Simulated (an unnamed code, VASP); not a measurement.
# Zr2CO2 (twisted Zr2CO2 MXene bilayer, 21.79 deg) in two plane-wave programs, part 2 of 2

One calculation is typed for both programs; each brings its own data sets. How far apart do they land? The structure shown is the start of the unnamed-code relaxation below; VASP solves that cell, so the two are compared at the walk's first step.

VASP 6.6.1 and the unnamed code.

So far: The structure; the unnamed code: relaxation, LDA.

## (3) VASP: single point, LDA, start cell

Level of this step: LDA; plane waves and PAW (C, Zr_sv, O) (VASP).

The same cell, functional (in two slightly different forms) and mesh now go to VASP, with its own data sets.

Lines of VASP's logs that name or quote its potential files are left out.

Contents of INCAR:

```
SYSTEM = Zr2CO2
PREC = Accurate
ENCUT = 520
EDIFF = 1E-06
NELM = 120
ISMEAR = 0
SIGMA = 0.01
LREAL = Auto
ALGO = Normal
GGA = PW92
NBANDS = 336
LASPH = .TRUE.
LORBIT = 11
LWAVE = .FALSE.
LCHARG = .FALSE.
ISIF = 2
GGA_COMPAT = .FALSE.
EFERMI = MIDGAP
KPAR = 4
```

Contents of POSCAR:

```
Zr2CO2
1.0
    8.7574000000      0.0000000000      0.0000000000
   -4.3787000000      7.5841300000      0.0000000000
    0.0000000000      0.0000000000     28.1100000000
C Zr O
14 28 28
Direct
    0.0005855595      0.9997323358      0.3660405550
    0.1412523066      0.4282099595      0.3662006403
    0.2826984810      0.8557342767      0.3672607613
    0.4260810363      0.2838427084      0.3661010317
    0.5738656642      0.7163247465      0.3666097474
    0.7135068807      0.1423630660      0.3667698328
    0.8579767688      0.5719838663      0.3662682319
    0.1423712887      0.7128833498      0.6332586268
    0.0015350876      0.0003296357      0.6336499466
    0.2853168963      0.4295416877      0.6339914621
    0.5709544008      0.8567099984      0.6334115973
    0.4283987017      0.1415851258      0.6339096407
    0.7131933877      0.5710872572      0.6336392743
    0.8558254097      0.2841723441      0.6332906439
    0.1893650240      0.2383002401      0.4150409107
    0.2400245646      0.0459248457      0.3173390253
    0.3334705464      0.6671694710      0.4148096763
    0.3801313539      0.4750182289      0.3175097830
    0.4749744072      0.0956998364      0.4158911419
    0.5227439313      0.9035050823      0.3178584134
    0.6192781502      0.5237779416      0.4151298470
    0.6660156108      0.3322596000      0.3175916044
    0.7617100793      0.9542557947      0.4150800427
    0.8100167573      0.7627242676      0.3174599787
    0.9039894115      0.3800435910      0.4148310210
    0.9538762526      0.1884065806      0.3183884739
    0.0483107609      0.8106005567      0.4157808609
    0.0907326577      0.6176450034      0.3171184632
    0.3804877901      0.9030040361      0.6818605478
    0.3340792818      0.6672222127      0.5849484169
    0.2370017665      0.1887362163      0.6831696905
    0.1885324944      0.9497463783      0.5851013874
    0.5253236966      0.6173681095      0.6822411953
    0.4750731677      0.3827861600      0.5850800427
    0.8106338310      0.0458457331      0.6822803273
    0.7608697172      0.8101126959      0.5847705443
    0.6651613981      0.3310992823      0.6820811099
    0.6176325431      0.0953833861      0.5850088936
    0.9534625199      0.7652163135      0.6824404127
    0.9060605568      0.5246613652      0.5853895411
    0.0954559614      0.4759280234      0.6821487015
    0.0460826933      0.2371399224      0.5846816080
    0.2388834342      0.0479817725      0.4475702597
    0.1918289572      0.2397110809      0.2841693348
    0.3835198727      0.4766795928      0.4478690857
    0.3326527033      0.6657850010      0.2846104589
    0.5237352979      0.9050082211      0.4475702597
    0.4748469986      0.0943944790      0.2839203131
    0.6641641999      0.3316398849      0.4487015297
    0.6198856266      0.5251755969      0.2841408751
    0.8091658239      0.7609310494      0.4482604055
    0.7606066025      0.9512495171      0.2852685877
    0.9530594244      0.1897646797      0.4478512985
    0.9045465716      0.3795821010      0.2846709356
    0.0941206350      0.6166560963      0.4476200640
    0.0458126050      0.8104687024      0.2848594806
    0.3355850316      0.6666024976      0.7150586980
    0.3822868399      0.9045467311      0.5516008538
    0.1884749946      0.9522120533      0.7156385628
    0.2371623584      0.1895141565      0.5520811099
    0.4761294126      0.3803995976      0.7146816080
    0.5258734195      0.6205457976      0.5525115617
    0.7640511486      0.8111543447      0.7153397367
    0.8080271661      0.0468214548      0.5516506581
    0.6196594638      0.0955547967      0.7156385628
    0.6663234482      0.3321673020      0.5516008538
    0.9066550674      0.5254393055      0.7148594806
    0.9495751607      0.7613925394      0.5516613305
    0.0465472430      0.2380233461      0.7152294557
    0.0954395894      0.4755983877      0.5513304874
```

Contents of KPOINTS:

```
Automatic mesh
0
Gamma
3 3 1
0 0 0
```

Potentials, in the order of the species: C, Zr_sv and O (LDA family, release 64).

Command:

```console
$ mpirun -np 8 vasp_std
```

Numbers of over 12 decimals in the logs are rounded to 6 here.

Output:

```text
[banner, memory and clock lines left out]
running    8 mpi-ranks, on    1 nodes
[...]
|                                                                             |
|           W    W    AA    RRRRR   N    N  II  N    N   GGGG   !!!           |
|           W    W   A  A   R    R  NN   N  II  NN   N  G    G  !!!           |
|           W    W  A    A  R    R  N N  N  II  N N  N  G       !!!           |
|           W WW W  AAAAAA  RRRRR   N  N N  II  N  N N  G  GGG   !            |
|           WW  WW  A    A  R   R   N   NN  II  N   NN  G    G                |
|           W    W  A    A  R    R  N    N  II  N    N   GGGG   !!!           |
|                                                                             |
|     For optimal performance we recommend to set                             |
|       NCORE = 2 up to number-of-cores-per-socket                            |
|     NCORE specifies how many cores store one orbital (NPAR=cpu/NCORE).      |
|     This setting can greatly improve the performance of VASP for DFT.       |
[...]
|                                                                             |
|     You enforced a specific xc type in the INCAR file but a different       |
|     [... a line on the potential file left out ...]
|     I HOPE YOU KNOW WHAT YOU ARE DOING!                                     |
|                                                                             |

 LDA part: xc-table for (Slater(with rela. corr.)+PW92), standard interpolation
 POSCAR, INCAR and KPOINTS ok, starting setup
[...]
entering main loop
       N       E                     dE             d eps       ncg     rms          rms(c)
DAV:   1     0.631731222046E+04    0.63173E+04   -0.28721E+05  3648   0.154E+03
DAV:   2    -0.111756052123E+03   -0.64291E+04   -0.62468E+04  4088   0.458E+02
DAV:   3    -0.778689103610E+03   -0.66693E+03   -0.65923E+03  4272   0.134E+02
DAV:   4    -0.847583786096E+03   -0.68895E+02   -0.68808E+02  5920   0.373E+01
[...]
DAV:  26    -0.720027409374E+03   -0.48252E-05   -0.10150E-07  2224   0.448E-04    0.179E-04
DAV:  27    -0.720027410609E+03   -0.12354E-05   -0.28494E-08  2120   0.289E-04    0.103E-04
DAV:  28    -0.720027411005E+03   -0.39615E-06    0.75458E-09  2048   0.180E-04
   1 F= -.72002741E+03 E0= -.72002741E+03  d E =0.000000E+00
```

From OUTCAR (step 3):

```text
 POSITION                                       TOTAL-FORCE (eV/Angst)
 -----------------------------------------------------------------------------------
     -4.37240      7.58210     10.28940        -0.067135      0.091844      0.183908
     -0.63800      3.24760     10.29390         0.146751     -0.059549      0.102503
     -1.27130      6.49000     10.32370         0.195310      0.109229     -0.380896
      2.48850      2.15270     10.29110         0.216524      0.144786      0.018459
      1.88900      5.43270     10.30540        -0.242557     -0.184717     -0.074208
      5.62510      1.07970     10.30990         0.005108      0.040630     -0.108560
      5.00910      4.33800     10.29580        -0.079133     -0.180236     -0.015286
     -1.87470      5.40660     17.80090         0.001554      0.194006      0.048030
      0.01200      0.00250     17.81190        -0.131600     -0.051928      0.055669
      0.61780      3.25770     17.82150         0.139955     -0.124075     -0.185072
      1.24880      6.49740     17.80520         0.012198      0.013940      0.126851
      3.13170      1.07380     17.81920        -0.119183     -0.011848     -0.020399
      3.74510      4.33120     17.81160         0.073644      0.038711      0.003278
      6.25050      2.15520     17.80180         0.117705      0.148983      0.087794
[...]
-----------------------------------------------------------------------------------
    total drift:                               -0.000121      0.017306     -0.010591

  FREE ENERGIE OF THE ION-ELECTRON SYSTEM (eV)
  ---------------------------------------------------
  free  energy   TOTEN  =      -720.0274110054 eV

  energy  without entropy=     -720.0274110054  energy(sigma->0) =     -720.02741101
```

## (4) Comparison

Known differences besides the potentials themselves: fixed occupations in the unnamed code, narrow Gaussian smearing in VASP; the cutoff is 420 eV in the unnamed code and 520 eV in VASP (PREC = Accurate, projectors in real space); VASP's log shows a relativistic correction to its local exchange, the unnamed code's none. Total energies have different zeros and are not compared.

Forces on 10 of the 70 atoms, those with the largest forces and the largest differences (eV/Å; atoms numbered as in POSCAR):

```tsv
atom	unnamed code x, y, z	VASP x, y, z
Zr26	-0.155, 0.179, -0.976	-0.157, 0.179, -0.975
Zr29	0.234, 0.176, 0.910	0.231, 0.178, 0.911
Zr32	0.070, 0.306, -0.942	0.072, 0.306, -0.942
Zr34	0.302, -0.335, -0.815	0.305, -0.339, -0.813
Zr40	-0.224, -0.302, -1.048	-0.226, -0.303, -1.047
O48	0.143, -0.031, 0.894	0.149, -0.031, 0.855
O49	0.083, 0.110, -0.909	0.085, 0.112, -0.874
O59	0.163, -0.017, -0.710	0.169, -0.019, -0.674
O63	-0.021, -0.111, -0.669	-0.023, -0.115, -0.633
O66	-0.121, 0.126, 0.999	-0.121, 0.127, 0.967
```

The forces differ by 13 meV/Å r.m.s., which is 3.3 % of the r.m.s. force of 0.392 eV/Å (both taken over all components). Where the cell holds vacuum, a pressure given here is an average over it and none of the material.

## (5) What came out

```json
{
  "r.m.s. force difference (single point, LDA, start cell)": "3.3 % of the r.m.s. force"
}
```

What this shows: The r.m.s. force difference is 3.3 % of the r.m.s. force (single point, LDA, start cell), beyond the 3 % picked in this series as the mark of a large difference. What causes the difference of the single point, LDA, start cell pair stays open here. VASP runs on this material, other cells and data sets included, that failed, so that no pair exists: single point, LDA (timeout). Such differences can come from data sets, numerical settings and the points named under the comparisons, not from the functional's error against experiment.

[Lines on the potential files, build, host, timing and source positions are cut from VASP's logs without a mark.]

[Logs are printed without paths, hosts, clocks, repeated set-up lines and the standing remarks that a program may print on its own settings, such as how far it seeks lower states.]

[Hosts, paths, dates, database ids (printed as entryN), source tags and the programs' standing remarks are cut or masked in the printed files.]

[VASP runs that did not converge can be left out without a line of their own.]
